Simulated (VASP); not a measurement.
RbPbCl$_{3}$ in VASP 6.6.1, single-point calculation

INCAR

```
NSW = 0
EDIFF = 1E-7
LWAVE = .FALSE.
NBANDS = 30
SIGMA = 0.02
LASPH = .TRUE.
LCHARG = .FALSE.
PREC = Normal
NELM = 59
IBRION = -1
GGA = PE
ISMEAR = -1
LREAL = .FALSE.
ISIF = 2
ENCUT = 520
```

KPOINTS

```
KPOINTS created by Atomic Simulation Environment
0
Gamma
4 4 4
0 0 0
```

POSCAR

```
Rb Pb Cl
 1.0000000000000000
     5.6296732772000002    0.0000000000000000    0.0000000000000000
     0.0000000000000000    5.6296732772000002    0.0000000000000000
     0.0000000000000000    0.0000000000000000    5.6296732772000002
 Rb  Pb  Cl
   1   1   3
Cartesian
  0.0000000000000000  0.0000000000000000  0.0000000000000000
  2.8148366386000001  2.8148366386000001  2.8148366386000001
  2.8148366386000001  2.8148366386000001  0.0000000000000000
  2.8148366386000001  0.0000000000000000  2.8148366386000001
  0.0000000000000000  2.8148366386000001  2.8148366386000001
```

The recommended PBE PAW datasets give the neutral cell 44 valence electrons.

Command

```
mpirun -np 1 vasp_std
```

OSZICAR

```
N       E                     dE             d eps       ncg     rms          rms(c)
DAV:   1     0.402231404349E+03    0.40223E+03   -0.19381E+04   600   0.134E+03
DAV:   2     0.271401245283E+02   -0.37509E+03   -0.35915E+03   704   0.316E+02
DAV:   3    -0.163043300644E+02   -0.43444E+02   -0.43005E+02   778   0.116E+02
DAV:   4    -0.181868121009E+02   -0.18825E+01   -0.18739E+01   954   0.290E+01
DAV:   5    -0.182414425949E+02   -0.54630E-01   -0.54621E-01   816   0.331E+00    0.536E+00
DAV:   6    -0.173553710693E+02    0.88607E+00   -0.15043E+00   858   0.123E+01    0.344E+00
DAV:   7    -0.173080181109E+02    0.47353E-01   -0.61236E-01   920   0.419E+00    0.197E+00
DAV:   8    -0.173201816831E+02   -0.12164E-01   -0.85882E-02   872   0.244E+00    0.364E-01
DAV:   9    -0.173162648722E+02    0.39168E-02   -0.21531E-02   952   0.115E+00    0.141E-01
DAV:  10    -0.173166739308E+02   -0.40906E-03   -0.25062E-03   778   0.314E-01    0.449E-02
DAV:  11    -0.173166957720E+02   -0.21841E-04   -0.23846E-04   964   0.113E-01    0.193E-02
DAV:  12    -0.173166961007E+02   -0.32866E-06   -0.35843E-05   788   0.675E-02    0.114E-02
DAV:  13    -0.173166953203E+02    0.78039E-06   -0.46574E-06   828   0.143E-02    0.351E-03
DAV:  14    -0.173166954949E+02   -0.17461E-06   -0.85841E-07   762   0.112E-02    0.665E-04
DAV:  15    -0.173166956245E+02   -0.12957E-06   -0.72952E-08   502   0.241E-03    0.370E-04
DAV:  16    -0.173166956121E+02    0.12353E-07   -0.19376E-08   474   0.144E-03
   1 F= -.17316696E+02 E0= -.17316696E+02  d E =-.139952E-10
```

From OUTCAR

```
k-points           NKPTS =     10   k-points in BZ     NKDIM =     10   number of bands    NBANDS=     30

   NELECT =      44.0000    total number of electrons

   dimension x,y,z NGX =    32 NGY =   32 NGZ =   32
   dimension x,y,z NGXF=    64 NGYF=   64 NGZF=   64

  energy-cutoff  :      520.00
  volume of cell :      178.42
      direct lattice vectors                 reciprocal lattice vectors
     5.629673277  0.000000000  0.000000000     0.177630202  0.000000000  0.000000000
     0.000000000  5.629673277  0.000000000     0.000000000  0.177630202  0.000000000
     0.000000000  0.000000000  5.629673277     0.000000000  0.000000000  0.177630202

 k-points in reciprocal lattice and weights: KPOINTS created by Atomic Simulation Env
   0.00000000  0.00000000  0.00000000       0.016
   0.25000000  0.00000000  0.00000000       0.094
   0.50000000  0.00000000  0.00000000       0.047
   0.25000000  0.25000000  0.00000000       0.188
   0.50000000  0.25000000  0.00000000       0.188
   0.50000000  0.50000000  0.00000000       0.047
   0.25000000  0.25000000  0.25000000       0.125
   0.50000000  0.25000000  0.25000000       0.188
   ...

 E-fermi :   1.6732

 k-point     1 :       0.0000    0.0000    0.0000
  band No.  band energies     occupation
      1     -25.6861      2.00000
      2     -15.4999      2.00000
      3     -15.4999      2.00000
      4     -15.2737      2.00000
      5     -15.2737      2.00000
      6     -15.2737      2.00000
      7     -13.7938      2.00000
      8     -12.9547      2.00000
      9     -12.9547      2.00000
     10      -9.7404      2.00000
     11      -9.7404      2.00000
     12      -9.7404      2.00000
     13      -5.3346      2.00000
     14      -3.3132      2.00000
     15      -3.3132      2.00000
     16      -3.3132      2.00000
     17      -1.2743      2.00000
     18      -1.2743      2.00000
     19      -1.2743      2.00000
     20      -1.2267      2.00000
     21      -1.2267      2.00000
     22      -1.2267      2.00000
     23       4.1670      0.00000
     24       6.1198      0.00000
     25       6.1198      0.00000
     26       6.9788      0.00000
     27       6.9788      0.00000
     28       6.9788      0.00000
     29       7.4093      0.00000
     30       7.4093      0.00000

 k-point     2 :       0.2500    0.0000    0.0000
  band No.  band energies     occupation
      1     -25.6860      2.00000
      2     -15.4998      2.00000
      3     -15.4517      2.00000
      4     -15.2744      2.00000
      5     -15.2744      2.00000
      6     -15.2737      2.00000
      7     -13.7179      2.00000
      8     -13.1131      2.00000
      9     -12.9538      2.00000
     10      -9.7388      2.00000
     11      -9.7388      2.00000
     12      -9.7373      2.00000
     13      -5.9097      2.00000
     14      -3.2618      2.00000
     15      -3.2618      2.00000
     16      -2.3084      2.00000
     17      -1.3355      2.00000
     18      -1.3355      2.00000
     19      -1.3250      2.00000
     20      -1.2553      2.00000
     21      -1.2553      2.00000
     22      -1.1112      2.00000
     23       4.6697      0.00000
     24       5.9093      0.00000
     25       6.4383      0.00000
     26       6.5239      0.00000
     27       6.8127      0.00000
     28       6.8127      0.00000
     29       7.2035      0.00000
     30       7.7812      0.00000

 ...

  Total        1.1864621      1.1864621      1.1864621      0.0000000     -0.0000000      0.0000000
  in kB       10.6540536     10.6540536     10.6540536      0.0000000     -0.0000000      0.0000000
  external PRESSURE =      10.6540536 kB  Pullay stress =       0.0000000 kB

 POSITION                                       TOTAL-FORCE (eV/Angst)
 -----------------------------------------------------------------------------------
      0.00000      0.00000      0.00000         0.000000      0.000000      0.000000
      2.81484      2.81484      2.81484         0.000000      0.000000      0.000000
      2.81484      2.81484      0.00000         0.000000      0.000000      0.000000
      2.81484      0.00000      2.81484         0.000000      0.000000      0.000000
      0.00000      2.81484      2.81484         0.000000      0.000000      0.000000
 -----------------------------------------------------------------------------------
    total drift:                                0.000000     -0.000000     -0.000000

  FREE ENERGIE OF THE ION-ELECTRON SYSTEM (eV)
  ---------------------------------------------------
  free  energy   TOTEN  =       -17.3166956121 eV

  energy  without entropy=      -17.3166956121  energy(sigma->0) =      -17.31669561
```

It converged. Results: gap between bands v and c on the k mesh 2.03 eV; least direct gap on the k mesh 2.03 eV; pressure 1.1 GPa. Band v is the last that the valence electrons fill when counted band by band, and c is the next.

On sound settings PBE gives a gap of 2.03 eV on its mesh and a pressure of 1.1 GPa for the intended cell.

The run took about 26 s on one core of a shared host (Intel Xeon Platinum 8488C) and held 0.21 GiB at most.
